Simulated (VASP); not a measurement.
Level of theory: PBE GGA with D3 dispersion (zero damping), VASP's PBE PAW potentials (set 64) (plane waves; VASP).

VASP input:

INCAR:
```
SYSTEM = WSi2
PREC = Accurate; ENCUT = 520; LREAL = .False.
LASPH = .True.; ICHARG = 11
EDIFF = 1E-7; NELM = 100; ALGO = Normal
LMAXMIX = 6
ISMEAR = 0; SIGMA = 0.05
GGA = PE; IVDW = 11
LWAVE = .False.; LCHARG = .False.; LORBIT = 11
```

### POSCAR
```
WSi2
1
   -1.6020426026     1.6020426026     3.9111537542
    1.6020426026    -1.6020426026     3.9111537542
    1.6020426026     1.6020426026    -3.9111537542
Si W
2 1
Direct
  0.6657906203   0.6657906203   0.0000000000
  0.3342093797   0.3342093797   0.0000000000
  0.0000000000   0.0000000000   0.0000000000
```

### KPOINTS
```
k-points along high-symmetry lines
10
Line-mode
Reciprocal
  0.000000   0.000000   0.000000 ! GAMMA
  0.000000   0.000000   0.500000 ! X

  0.000000   0.000000   0.500000 ! X
  0.250000   0.250000   0.250000 ! P

  0.250000   0.250000   0.250000 ! P
  0.000000   0.500000  -0.000000 ! N

  0.000000   0.500000  -0.000000 ! N
  0.000000   0.000000   0.000000 ! GAMMA

  0.000000   0.000000   0.000000 ! GAMMA
  0.500000   0.500000  -0.500000 ! M

  0.500000   0.500000  -0.500000 ! M
  0.292017   0.707983  -0.292017 ! S

 -0.292017   0.292017   0.292017 ! S_0
  0.000000   0.000000   0.000000 ! GAMMA

  0.000000   0.000000   0.500000 ! X
 -0.084034   0.084034   0.500000 ! R

  0.500000   0.500000  -0.084034 ! G
  0.500000   0.500000  -0.500000 ! M
```

POTCAR, in this order: Si W_sv (PBE.64 set). Program: vasp_std. Read from the step before: CHGCAR.

Question: What will the output report for the number of irreducible k-points (NKPTS), largest plane-wave count, number of space-group operations, FFT grid (NGX, NGY, NGZ)?

Answer: 
```
Property                                      Result
--------------------------------------  ------------
number of irreducible k-points (NKPTS)            90
largest plane-wave count                        1104
number of space-group operations                  16
FFT grid (NGX, NGY, NGZ)                36 × 36 × 36
```

The compound is WSi2 in the MoSi2 type structure. It was relaxed first.
